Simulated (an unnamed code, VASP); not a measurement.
**Li2B2H81C36S9N9O9F8: VASP beside the unnamed code**

Wanted: the spread between two codes on one cell, functional and k mesh. The cell is taken from a series of runs on this material, whose earlier steps may have relaxed, scaled, displaced or heated it; both programs get it as it stands.

Program: the unnamed code. Level of theory: plane waves, with VASP 6.6.1 beside it; PBE with D3(BJ). Results are calculated unless marked as measured.

### 1. Set-up

The cell holds 156 atoms: 36 C, 9 S, 9 O, 81 H, 9 N, 2 B, 8 F and 2 Li. Its edges and angles: a = 12.645 Å, b = 12.645 Å, c = 12.645 Å, α = 90.0°, β = 90.0°, γ = 90.0°.

### 2. VASP: single point, PBE with D3(BJ)

With cell and atoms fixed, the geometry can't cause a difference; cores, projectors, grids and the points listed under the comparison can.

Lines of VASP's logs that name or quote its potential files are left out.

Input file INCAR:

```
SYSTEM = Li2B2H81C36S9N9O9F8
PREC = Accurate
ENCUT = 750
EDIFF = 1E-06
NELM = 120
ISMEAR = 0
SIGMA = 0.025
LREAL = Auto
ALGO = Normal
GGA = PE
IVDW = 12
NBANDS = 332
LORBIT = 11
LWAVE = .FALSE.
LCHARG = .FALSE.
ISIF = 2
LASPH = .TRUE.
GGA_COMPAT = .FALSE.
EFERMI = MIDGAP
```

Input file POSCAR:

```
Li2B2H81C36S9N9O9F8
1.0
   12.6446700000      0.0000000000      0.0000000000
    0.0000000000     12.6446700000      0.0000000000
    0.0000000000      0.0000000000     12.6446700000
C S O H N B F Li
36 9 9 81 9 2 8 2
Direct
    0.4963200000      0.5819000000      0.5004200000
    0.6220000000      0.4128200000      0.4777600000
    0.4513400000      0.1321800000      0.4343000000
    0.3407500000      0.9991300000      0.5767600000
    0.5515200000      0.9760700000      0.0333200000
    0.3744800000      0.0040700000      0.9215300000
    0.2662000000      0.6420000000      0.8235100000
    0.1604000000      0.6704700000      0.6455800000
    0.0590800000      0.1059200000      0.7726300000
    0.0095300000      0.9156900000      0.6884300000
    0.3553600000      0.7794800000      0.2539000000
    0.3260700000      0.6125500000      0.1365200000
    0.0606700000      0.7741500000      0.3078900000
    0.9215200000      0.6099700000      0.2809600000
    0.9773700000      0.0441300000      0.3552000000
    0.8379500000      0.1467900000      0.4825800000
    0.9089900000      0.1809000000      0.0445300000
    0.7676900000      0.1947200000      0.1833400000
    0.2877700000      0.3724500000      0.4899600000
    0.2358500000      0.4486700000      0.4119500000
    0.6882000000      0.9773000000      0.7158500000
    0.7183200000      0.8747100000      0.6722100000
    0.4537800000      0.3636300000      0.7859600000
    0.3456300000      0.3285400000      0.7951400000
    0.9560300000      0.5939400000      0.9650900000
    0.0473300000      0.5182700000      0.9753900000
    0.5061400000      0.3899400000      0.0793600000
    0.4847600000      0.3554900000      0.1892000000
    0.1858400000      0.2185900000      0.1350100000
    0.1611000000      0.1139200000      0.1044000000
[... 120 atom lines left out ...]
    0.7404600000      0.3757300000      0.8038900000
    0.6664600000      0.2566400000      0.6974500000
    0.6620500000      0.2338500000      0.8868800000
    0.8095900000      0.2074700000      0.7974600000
    0.1211600000      0.8856300000      0.0213200000
    0.8246200000      0.6691800000      0.5634400000
```

Input file KPOINTS:

```
Automatic mesh
0
Gamma
1 1 1
0 0 0
```

The projector-augmented-wave data sets are C, S, O, H, N, B, F and Li_sv (PBE family, release 64).

Command:

```console
$ export OMP_NUM_THREADS=3
$ mpirun -np 1 vasp_gam
```

Numbers of over 12 decimals in the logs are rounded to 6 here.

Log:

```text
[banner, memory and clock lines left out]
running    1 mpi-ranks, on    1 nodes
[...]
Offloading initialized ...    1 GPUs detected
[...]
LDA part: xc-table for (Slater+PW92), standard interpolation
 POSCAR, INCAR and KPOINTS ok, starting setup
[...]
entering main loop
       N       E                     dE             d eps       ncg     rms          rms(c)
DAV:   1     0.423300889105E+04    0.42330E+04   -0.27034E+05   664   0.163E+03
DAV:   2    -0.377769812118E+03   -0.46108E+04   -0.43584E+04   852   0.329E+02
DAV:   3    -0.924788043014E+03   -0.54702E+03   -0.54167E+03   832   0.122E+02
DAV:   4    -0.944093007104E+03   -0.19305E+02   -0.19208E+02   872   0.225E+01
[...]
DAV:  19    -0.848759468147E+03    0.47297E-05   -0.18891E-05   840   0.101E-02    0.766E-03
DAV:  20    -0.848759466910E+03    0.12371E-05   -0.40445E-06   744   0.451E-03    0.453E-03
DAV:  21    -0.848759466092E+03    0.81736E-06   -0.65014E-07   576   0.295E-03
   1 F= -.85661570E+03 E0= -.85661570E+03  d E =0.000000E+00
```

Hardware: 1 × NVIDIA H100 80GB HBM3 (shared with other runs) with 1 MPI rank × 3 threads of AMD EPYC 7R13 (Zen 3), shared host.

OUTCAR, selected parts (step 2):

```text
  FREE ENERGIE OF THE ION-ELECTRON SYSTEM (eV)
  ---------------------------------------------------
  free  energy   TOTEN  =      -856.6157032515 eV

  energy  without entropy=     -856.6157032515  energy(sigma->0) =     -856.61570325
```

The run ends at a pressure of 0.35 GPa, with forces up to 7.2 eV/Å.

(Part 1 of 2 ends here.)

[Lines on the potential files, build, host, timing and source positions are cut from VASP's logs without a mark.]

[Logs are printed without paths, hosts, clocks, repeated set-up lines and the standing remarks that a program may print on its own settings, such as how far it seeks lower states.]

[Hosts, paths, dates, database ids (printed as entryN), source tags and the programs' standing remarks are cut or masked in the printed files.]

[VASP runs that did not converge can be left out without a line of their own.]
